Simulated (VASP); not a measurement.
# K3Al (P6_3/mmc) in VASP: notebook

The runs below take K3Al through single point, relaxation of cell and atoms, with PBE.

Everything below comes from runs of VASP 6.6.1. Logs are shortened: lines on timing, memory, paths and dates and some standing lists are left out, and cuts for length are marked.

### 1 The cell of the first run

It takes space group P6_3/mmc (No. 194, hexagonal). The conventional cell has a = 8.262 Å, b = 8.262 Å, c = 6.518 Å, α = 90.00°, β = 90.00°, γ = 120.00°. Within 5.0 Å of K (site symmetry mm2) lie 8 K at 3.81 to 4.45 Å and 4 Al at 3.93 to 4.13 Å. Al (site symmetry -6m2) has 12 K at 3.93 to 4.13 Å within 5.2 Å.

### 2 Single point, PBE

Input file INCAR:

```
PREC = Accurate
ENCUT = 520
EDIFF = 1E-7
ISMEAR = -1
SIGMA = 0.05
LREAL = False
LASPH = True
NELM = 100
ALGO = Normal
ISIF = 2
LWAVE = False
LCHARG = True
GGA = PE
LELF = True
LVHAR = True
NBANDS = 40
```

Input file KPOINTS:

```
Automatic mesh
0
Gamma
  4 4 4
```

Input file POSCAR:

```
K3Al
1.0
    8.2615224664      0.0000000000      0.0000000000
   -4.1307612332      7.1546883298      0.0000000000
    0.0000000000      0.0000000000      6.5178330326
K Al
6 2
Direct
    0.1796192917      0.3592385834      0.2500000000
    0.1796192917      0.8203807083      0.2500000000
    0.6407614166      0.8203807083      0.2500000000
    0.8203807083      0.6407614166      0.7500000000
    0.8203807083      0.1796192917      0.7500000000
    0.3592385834      0.1796192917      0.7500000000
    0.3333333333      0.6666666667      0.7500000000
    0.6666666667      0.3333333333      0.2500000000
```

Potentials or basis: VASP PAW PBE potentials, release 64 (K_sv, Al).

Launch:

```
$ cat potpaw_PBE.64/K_sv/POTCAR potpaw_PBE.64/Al/POTCAR > POTCAR
$ mpirun -np 1 vasp_std > vasp.out
```

OUTCAR:

```text
PREC = Accurate
   ENCUT = 520
   EDIFF = 1E-7
   ISMEAR = -1
   LREAL = False
   LASPH = True
   NELM = 100
   ISIF = 2
   GGA = PE

 ion  position               nearest neighbor table
   1  0.180  0.359  0.250-   2 3.81   3 3.81
   2  0.180  0.820  0.250-   1 3.81   3 3.81
   3  0.641  0.820  0.250-   1 3.81   2 3.81
   4  0.820  0.641  0.750-   5 3.81   6 3.81
   5  0.820  0.180  0.750-   4 3.81   6 3.81
   6  0.359  0.180  0.750-   4 3.81   5 3.81
   7  0.333  0.667  0.750-
   8  0.667  0.333  0.250-

  LATTYP: Found a hexagonal cell.
 ALAT       =     8.2615224664
 C/A-ratio  =     0.7889384867

  Lattice vectors:

 A1 = (   8.2615224664,   0.0000000000,   0.0000000000)
 A2 = (  -4.1307612332,   7.1546883298,   0.0000000000)
 A3 = (   0.0000000000,   0.0000000000,   6.5178330326)

Analysis of symmetry for initial positions (statically):
=====================================================================
 Subroutine PRICEL returns:
 Original cell was already a primitive cell.

 Routine SETGRP: Setting up the symmetry group for a
 hexagonal supercell.

 Subroutine GETGRP returns: Found 24 space group operations
 (whereof 12 operations were pure point group operations)
 out of a pool of 24 trial point group operations.

The static configuration has the point symmetry D_3d.
 The point group associated with its full space group is D_6h.

Analysis of symmetry for dynamics (positions and initial velocities):
=====================================================================
 Subroutine PRICEL returns:
 Original cell was already a primitive cell.

 Routine SETGRP: Setting up the symmetry group for a
 hexagonal supercell.

 Subroutine GETGRP returns: Found 24 space group operations
 (whereof 12 operations were pure point group operations)
 out of a pool of 24 trial point group operations.

The dynamic configuration has the point symmetry D_3d.
 The point group associated with its full space group is D_6h.

 Subroutine INISYM returns: Found 24 space group operations
 (whereof 12 operations are pure point group operations),
 and found     1 'primitive' translations

----------------------------------------------------------------------------------------

                                     Primitive cell

  volume of cell :     385.2601

  direct lattice vectors                    reciprocal lattice vectors
     8.261522466  0.000000000  0.000000000     0.121043065  0.069884246  0.000000000
    -4.130761233  7.154688330  0.000000000     0.000000000  0.139768492  0.000000000
     0.000000000  0.000000000  6.517833033     0.000000000  0.000000000  0.153425225

  length of vectors
     8.261522466  8.261522466  6.517833033     0.139768492  0.139768492  0.153425225

  position of ions in fractional coordinates (direct lattice)
     0.179619292  0.359238583  0.250000000
     0.179619292  0.820380708  0.250000000
     0.640761417  0.820380708  0.250000000
     0.820380708  0.640761417  0.750000000
     0.820380708  0.179619292  0.750000000
     0.359238583  0.179619292  0.750000000
     0.333333333  0.666666667  0.750000000
     0.666666667  0.333333333  0.250000000

  ion indices of the primitive-cell ions
   primitive index   ion index
                 1           1
                 2           2
                 3           3
                 4           4
                 5           5
                 6           6
                 7           7
                 8           8

----------------------------------------------------------------------------------------

 KPOINTS: Automatic mesh

Automatic generation of k-mesh.
 Grid dimensions read from file:
 generate k-points for:    4    4    4

 Generating k-lattice:

  Cartesian coordinates                     Fractional coordinates (reciprocal lattice)
     0.030260766  0.017471062  0.000000000     0.250000000  0.000000000  0.000000000
     0.000000000  0.034942123  0.000000000     0.000000000  0.250000000  0.000000000
     0.000000000  0.000000000  0.038356306     0.000000000  0.000000000  0.250000000

  Length of vectors
     0.034942123  0.034942123  0.038356306

  Shift w.r.t. Gamma in fractional coordinates (k-lattice)
     0.000000000  0.000000000  0.000000000

 Subroutine IBZKPT returns following result:
 ===========================================

 Found     12 irreducible k-points:

 Following reciprocal coordinates:
            Coordinates               Weight
  0.000000  0.000000  0.000000      1.000000
  0.250000  0.000000  0.000000      6.000000
  0.500000  0.000000  0.000000      3.000000
  0.250000  0.250000  0.000000      6.000000
  0.000000  0.000000  0.250000      2.000000
  0.250000  0.000000  0.250000     12.000000
  0.500000  0.000000  0.250000      6.000000
  0.250000  0.250000  0.250000     12.000000
  0.000000  0.000000  0.500000      1.000000
  0.250000  0.000000  0.500000      6.000000
  0.500000  0.000000  0.500000      3.000000
  0.250000  0.250000  0.500000      6.000000
   k-points           NKPTS =     12   k-points in BZ     NKDIM =     12   number of bands    NBANDS=     40
   number of dos      NEDOS =    301   number of ions     NIONS =      8
   total plane-waves  NPLWV = 196608
   dimension x,y,z NGX =    64 NGY =   64 NGZ =   48
   dimension x,y,z NGXF=   128 NGYF=  128 NGZF=   96
   ions per type =               6   2
   NGX,Y,Z   is equivalent  to a cutoff of  12.88, 12.88, 12.24 a.u.
   NGXF,Y,Z  is equivalent  to a cutoff of  25.76, 25.76, 24.49 a.u.
 SYSTEM =  unknown system
   PREC   = accura    normal or accurate (medium, high low for compatibility)
   ISTART =      0    job   : 0-new  1-cont  2-samecut
   ICHARG =      2    charge: 1-file 2-atom 10-const
   ISPIN  =      1    spin polarized calculation?
   LNONCOLLINEAR =      F non collinear calculations
   LSORBIT =      F    spin-orbit coupling
   LASPH  =      T    aspherical Exc in radial PAW
   ENCUT  =  520.0 eV  38.22 Ry    6.18 a.u.  15.36 15.36 12.12*2*pi/ulx,y,z
   NELM   =    100;   NELMIN=  2; NELMDL= -5     # of ELM steps
   EDIFF  = 0.1E-06   stopping-criterion for ELM
   LREAL  =      F    real-space projection
   EDIFFG = 0.1E-05   stopping-criterion for IOM
   NSW    =      0    number of steps for IOM
   IBRION =     -1    ionic relax: 0-MD 1-quasi-New 2-CG
   NFREE  =      0    steps in history (QN), initial steepest desc. (CG)
   ISIF   =      2    stress and relaxation
   ISYM   =      2    0-nonsym 1-usesym 2-fastsym
   POTIM  = 0.5000    time-step for ionic-motion
   TEBEG  =    0.0;   TEEND  =   0.0 temperature during run
   PSTRESS=    0.0 pullay stress
   NELECT =      60.0000    total number of electrons
   NUPDOWN=      -1.0000    fix difference up-down
   EMIN   =  10.00;   EMAX   =-10.00  energy-range for DOS
   EFERMI =   0.00;   METHOD = LEGACY
   ISMEAR =    -1;   SIGMA  =   0.05  broadening in eV -4-tet -1-fermi 0-gaus
   EFERMI_NEDOS =   21; number of points for ismear=-14 and -15
   IALGO  =     38    algorithm
   IMIX   =      4    mixing-type and parameters
     AMIX     =   0.40;   BMIX     =  1.00
     AMIX_MAG =   1.60;   BMIX_MAG =  1.00
  volume/ion in A,a.u.               =      48.16       324.98
  Fermi-wavevector in a.u.,A,eV,Ry     =   0.880793  1.664458 10.555352  0.775796
  Thomas-Fermi vector in A             =   2.001202
   LORBIT       =      0    0 simple, 1 ext, 2 COOP (PROOUT), +10 PAW based schemes
   GGA     = PE    functional components
   LHFCALC =     F    Hartree Fock is set to
   AEXX    =    0.0000 exact exchange contribution
   IVDW    =     0    specifies the selected vdW correction
   LEPSILON=     F    determine dielectric tensor
   LRPA    =     F    only Hartree local field effects (RPA)
 non-spin polarized calculation
  energy-cutoff  :      520.00
  volume of cell :      385.26
 maximum number of plane-waves:     10453
 NGX is ok and might be reduce to    64
   NGX = 31   NGY = 31   NGZ = 25

 number of electron      59.9999998 magnetization

 Free energy of the ion-electron system (eV)
  ---------------------------------------------------
  ext. energy  EPLUGINS =         0.00000000
  ---------------------------------------------------
  free energy    TOTEN  =       -11.44397844 eV

  energy without entropy =      -11.37832880  energy(sigma->0) =      -11.41115362

 E-fermi :   0.7333     XC(G=0):  -6.7036

 val. band max:        0.7065102536   @ k =   0.2500   0.2500   0.0000
 cond. band min:       0.7498038878   @ k =   0.2500   0.2500   0.2500
 fundamental gap:      0.0432936342
 Fermi energy:         0.7333064711

 k-point     1 :       0.0000    0.0000    0.0000
  band No.  band energies     occupation
      1     -30.9939      2.00000
      2     -30.9801      2.00000
      3     -30.9738      2.00000
      4     -30.9738      2.00000
      5     -30.9672      2.00000
      6     -30.9672      2.00000
[... 32 lines left out ...]
     39       3.1712      0.00000
     40       3.2239      0.00000

 k-point     2 :       0.2500    0.0000    0.0000
  band No.  band energies     occupation
      1     -30.9918      2.00000
      2     -30.9813      2.00000
      3     -30.9752      2.00000
      4     -30.9738      2.00000
      5     -30.9671      2.00000
      6     -30.9667      2.00000
[... 32 lines left out ...]
     39       3.2528      0.00000
     40       3.3409      0.00000

 k-point     3 :       0.5000    0.0000    0.0000
  band No.  band energies     occupation
      1     -30.9877      2.00000
      2     -30.9850      2.00000
      3     -30.9758      2.00000
      4     -30.9739      2.00000
      5     -30.9671      2.00000
      6     -30.9664      2.00000
[... 337 lines left out ...]
  band No.  band energies     occupation
      1     -30.9851      2.00000
      2     -30.9851      2.00000
      3     -30.9723      2.00000
      4     -30.9723      2.00000
      5     -30.9705      2.00000
      6     -30.9705      2.00000
[... 32 lines left out ...]
     39       3.5074      0.00000
     40       3.5074      0.00000

 k-point    12 :       0.2500    0.2500    0.5000
  band No.  band energies     occupation
      1     -30.9851      2.00000
      2     -30.9851      2.00000
      3     -30.9723      2.00000
      4     -30.9723      2.00000
      5     -30.9705      2.00000
      6     -30.9705      2.00000
[... 32 lines left out ...]
     39       3.6540      0.00000
     40       3.6540      0.00000

------------------------ aborting loop because EDIFF is reached ----------------------------------------

  FORCE on cell =-STRESS in cart. coord.  units (eV):
  Direction    XX          YY          ZZ          XY          YZ          ZX
  --------------------------------------------------------------------------------------
  -------------------------------------------------------------------------------------
  Total       -0.0041844     -0.0041844     -0.0694120      0.0000000      0.0000000      0.0000000
  in kB       -0.0174014     -0.0174014     -0.2886631      0.0000000      0.0000000      0.0000000
  external PRESSURE =      -0.1078220 kB  Pullay stress =       0.0000000 kB

 VOLUME and BASIS-vectors are now :
 -----------------------------------------------------------------------------
  energy-cutoff  :      520.00
  volume of cell :      385.26
      direct lattice vectors                 reciprocal lattice vectors
     8.261522466  0.000000000  0.000000000     0.121043065  0.069884246  0.000000000
    -4.130761233  7.154688330  0.000000000     0.000000000  0.139768492  0.000000000
     0.000000000  0.000000000  6.517833033     0.000000000  0.000000000  0.153425225

 POSITION                                       TOTAL-FORCE (eV/Angst)
 -----------------------------------------------------------------------------------
      0.00000      2.57024      1.62946         0.000000      0.000772      0.000000
     -1.90487      5.86957      1.62946         0.000669     -0.000386      0.000000
      1.90487      5.86957      1.62946        -0.000669     -0.000386      0.000000
      4.13076      4.58445      4.88837         0.000000     -0.000772      0.000000
      6.03563      1.28512      4.88837        -0.000669      0.000386      0.000000
      2.22589      1.28512      4.88837         0.000669      0.000386      0.000000
     -0.00000      4.76979      4.88837         0.000000     -0.000000      0.000000
      4.13076      2.38490      1.62946         0.000000     -0.000000      0.000000
 -----------------------------------------------------------------------------------
    total drift:                                0.000000     -0.000000      0.000000

  FREE ENERGIE OF THE ION-ELECTRON SYSTEM (eV)
  ---------------------------------------------------
  free  energy   TOTEN  =       -11.4439784428 eV

  energy  without entropy=      -11.3783288010  energy(sigma->0) =      -11.41115362
```

It took 2.1 min on 1 thread of Intel Xeon 6975P-C (Granite Rapids), shared host; peak memory 0.52 GiB.

Results:

```
Free energy            : -11.4440 eV
Pressure               : 0.0 GPa
Band gap on the k mesh : zero (bands 30 and 31 overlap by 0.20 eV)
```

Levels at points of the mesh, in eV from the Fermi level:
| k point | band 26 | band 27 | band 28 | band 29 | band 30 | band 31 | band 32 | band 33 | band 34 | band 35 |
| --- | --- | --- | --- | --- | --- | --- | --- | --- | --- | --- |
| (0.00, 0.00, 0.00) | -4.05 | -0.57 | -0.44 | -0.44 | -0.19 | -0.08 | -0.08 | 0.56 | 1.06 | 1.79 |
| (0.50, 0.00, 0.00) | -4.20 | -1.45 | -0.90 | -0.20 | -0.03 | 0.20 | 0.45 | 0.51 | 1.77 | 1.81 |
| (0.00, 0.00, 0.50) | -4.25 | -0.96 | -0.96 | 0.06 | 0.06 | 0.06 | 0.06 | 0.73 | 0.73 | 1.39 |
| (0.50, 0.00, 0.50) | -4.18 | -1.22 | -1.22 | -0.20 | -0.20 | -0.14 | -0.14 | 0.81 | 0.81 | 2.60 |

(Part 1 of 2 ends here.)

The gap in the log of VASP goes by the Fermi energy; the results here count the filled bands.